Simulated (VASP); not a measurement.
Method: PBE GGA, VASP's PBE PAW potentials (set 64) (plane waves; VASP 6.6.1).

A VASP calculation is set up with these files.

File KPOINTS:
```
Automatic mesh
0
Gamma
5 5 4
0 0 0
```

File POSCAR:
```
Te
11.860
  0.1880269815  -0.3256722597   0.0000000000
  0.1880269815   0.3256722597   0.0000000000
  0.0000000000   0.0000000000   0.5000000000
Te
3
Cart
  0.0494510961   0.0856518043   0.3333335000
  0.2771517707  -0.0000000000   0.0000000000
  0.0494510961  -0.0856518043   0.1666665000
```

**INCAR**
```
! general
SYSTEM  = Te
PREC    = Accurate
ENCUT   = 400
LREAL   = .FALSE.
LASPH   = .TRUE.

! electronic loop
EDIFF   = 1E-6
NELM    = 100
ALGO    = Normal
LMAXMIX = 4

! smearing
ISMEAR  = 0
SIGMA   = 0.05

! functional
GGA     = PE

! ions
ISIF    = 2

! output
LWAVE   = .FALSE.
LCHARG  = .FALSE.
```

POTCAR, in this order: Te (PBE.64 set). Program: vasp_std.

What VASP printed:

**OSZICAR**
```
       N       E                     dE             d eps       ncg     rms          rms(c)
DAV:   1     0.671618010819E+02    0.67162E+02   -0.56833E+03   442   0.893E+02
DAV:   2    -0.500136216551E+01   -0.72163E+02   -0.69299E+02   583   0.144E+02
DAV:   3    -0.933604904198E+01   -0.43347E+01   -0.43027E+01   512   0.403E+01
DAV:   4    -0.941849716338E+01   -0.82448E-01   -0.82405E-01   629   0.673E+00
DAV:   5    -0.941896463040E+01   -0.46747E-03   -0.46747E-03   515   0.500E-01    0.124E+01
DAV:   6    -0.940124695898E+01    0.17718E-01   -0.20449E-02   472   0.973E-01    0.786E+00
DAV:   7    -0.939866809686E+01    0.25789E-02   -0.44034E-02   447   0.147E+00    0.306E-01
DAV:   8    -0.939791874525E+01    0.74935E-03   -0.82206E-03   442   0.586E-01    0.172E-01
DAV:   9    -0.939795433840E+01   -0.35593E-04   -0.23232E-04   581   0.116E-01    0.113E-01
DAV:  10    -0.939800000819E+01   -0.45670E-04   -0.56930E-05   460   0.544E-02    0.238E-02
DAV:  11    -0.939799373866E+01    0.62695E-05   -0.22231E-05   462   0.322E-02    0.153E-02
DAV:  12    -0.939799394859E+01   -0.20994E-06   -0.22013E-06   314   0.986E-03
   1 F= -.93979939E+01 E0= -.93979939E+01  d E =-.361702E-14
```

### OUTCAR
```
------------------------ aborting loop because EDIFF is reached ----------------------------------------
  FORCE on cell =-STRESS in cart. coord.  units (eV):
  Direction    XX          YY          ZZ          XY          YZ          ZX
  --------------------------------------------------------------------------------------
  Total        1.1429705      1.1429703      1.5339819      0.0000000      0.0000000     -0.0000000
  in kB       17.9262970     17.9262942     24.0589027      0.0000000      0.0000000     -0.0000000
  external PRESSURE =      19.9704979 kB  Pullay stress =       0.0000000 kB
  volume of cell :      102.15
      direct lattice vectors                 reciprocal lattice vectors
     2.230000000 -3.862473000  0.000000000     0.224215247 -0.129450743  0.000000000
     2.230000000  3.862473000  0.000000000     0.224215247  0.129450743  0.000000000
     0.000000000  0.000000000  5.930000000     0.000000000  0.000000000  0.168634064
 POSITION                                       TOTAL-FORCE (eV/Angst)
 -----------------------------------------------------------------------------------
      0.58649      1.01583      3.95334         0.154804      0.268129     -0.000000
      3.28702      0.00000      0.00000        -0.309609     -0.000000     -0.000000
      0.58649     -1.01583      1.97666         0.154804     -0.268129      0.000000
 -----------------------------------------------------------------------------------
    total drift:                               -0.000179     -0.000394      0.000014
  FREE ENERGIE OF THE ION-ELECTRON SYSTEM (eV)
  ---------------------------------------------------
  free  energy   TOTEN  =        -9.3979939486 eV

  energy  without entropy=       -9.3979939486  energy(sigma->0) =       -9.39799395
```
(Selected blocks of OUTCAR.)

OUTCAR:
```
 val. band max:        5.8270260095   @ k =   0.4000   0.2000   0.5000

 cond. band min:       6.4457221267   @ k =   0.0000   0.0000   0.5000


 Fermi energy:         6.0862152202

 k-point     1 :       0.0000    0.0000    0.0000
  band No.  band energies     occupation
      1      -7.7483      2.00000
      2      -4.4178      2.00000
      3      -4.4178      2.00000
      4       2.8169      2.00000
      5       3.1043      2.00000
      6       3.1043      2.00000
      7       4.2468      2.00000
      8       4.2468      2.00000
      9       5.1587      2.00000
     10       6.9321      0.00000
     11       6.9321      0.00000
     12       7.5675      0.00000
     13      10.8394      0.00000

 k-point     2 :       0.2000   -0.0000    0.0000
  band No.  band energies     occupation
      1      -7.4940      2.00000
      2      -4.5190      2.00000
      3      -4.3440      2.00000
      4       1.5626      2.00000
      5       2.2499      2.00000
      6       2.6951      2.00000
      7       4.6399      2.00000
      8       4.9211      2.00000
      9       5.0591      2.00000
     10       6.8197      0.00000
     11       6.9543      0.00000
     12       7.5481      0.00000
     13      10.0908      0.00000

 k-point     3 :       0.4000   -0.0000    0.0000
  band No.  band energies     occupation
      1      -6.9105      2.00000
      2      -4.9600      2.00000
      3      -4.2071      2.00000
      4       1.0022      2.00000
      5       1.5461      2.00000
      6       2.2641      2.00000
      7       2.9781      2.00000
      8       4.8148      2.00000
      9       5.0582      2.00000
     10       6.8389      0.00000
     11       6.9694      0.00000
     12       9.0788      0.00000
     13       9.2884      0.00000

 k-point     4 :       0.2000    0.2000    0.0000
  band No.  band energies     occupation
      1      -7.0592      2.00000
      2      -4.7030      2.00000
      3      -4.3731      2.00000
...
```

Unless said otherwise, spin-orbit coupling is left out, though it shifts the bands of the heavy elements here.

The compound is Te in the trig structure. The cell was not relaxed at this level. The printed band edges are the extremes on the 5×5×4 mesh, which misses the zone corner H (1/3, 1/3, 1/2), near which trigonal tellurium has its band edges, so the gap read from them is too wide.
